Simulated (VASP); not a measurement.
PtS$_{2}$ (1T layered) is relaxed at rising pressure, each step from the one before. Symmetry mostly holds the structure type, and other phases were not tried. The mesh follows the cell, and a change of mesh leaves a small step in the series.

```
CELL_PARAMETERS angstrom
      1.78670    -3.09466     0.00000
      1.78670     3.09466     0.00000
      0.00000     0.00000     6.13965
ATOMIC_POSITIONS crystal
  Pt 0.00000 0.00000 0.00000
  S  0.33333 0.66667 0.19959
  S  0.66667 0.33333 0.80041
```

The numbers are results of PBE GGA, VASP's PBE PAW potentials (set 64) (plane waves; VASP), not measurements. Run with 500 eV cut-off, Γ-centred meshes, potentials Pt S. Smearing is Gaussian of 0.05 eV at 0 GPa and first-order Methfessel–Paxton of 0.1 eV at the higher pressures.

Without a dispersion term in the relaxation, distances and binding between the weakly bound layers, chains or molecules are unreliable, and so is what depends on them.

```json
[
 {"P (GPa)": "0", "V (Å³/atom)": "22.63", "H − H(0) (eV/atom)": "0.000", "space group": "P-3m1", "k-mesh": "7×7×4"},
 {"P (GPa)": "5", "V (Å³/atom)": "17.10", "H − H(0) (eV/atom)": "0.589", "space group": "P-3m1", "k-mesh": "10×10×7"},
 {"P (GPa)": "10", "V (Å³/atom)": "15.95", "H − H(0) (eV/atom)": "1.103", "space group": "P-3m1", "k-mesh": "10×10×7"},
 {"P (GPa)": "20", "V (Å³/atom)": "14.80", "H − H(0) (eV/atom)": "2.062", "space group": "P-3m1", "k-mesh": "10×10×8"},
 {"P (GPa)": "30", "V (Å³/atom)": "[?]", "H − H(0) (eV/atom)": "[?]", "space group": "P-3m1", "k-mesh": "10×10×8"},
 {"P (GPa)": "45", "V (Å³/atom)": "[?]", "H − H(0) (eV/atom)": "[?]", "space group": "P-3m1", "k-mesh": "10×10×8"}
]
```

**Question.** Fill in the missing entries.

**Answer.** 
- 45, V (Å³/atom): 13.19
- 45, H − H(0) (eV/atom): 4.232
- 30, V (Å³/atom): 14.01
- 30, H − H(0) (eV/atom): 2.960

Pressures at which the relaxation failed are left out.

The compound is PtS2 in the 1T layered structure.
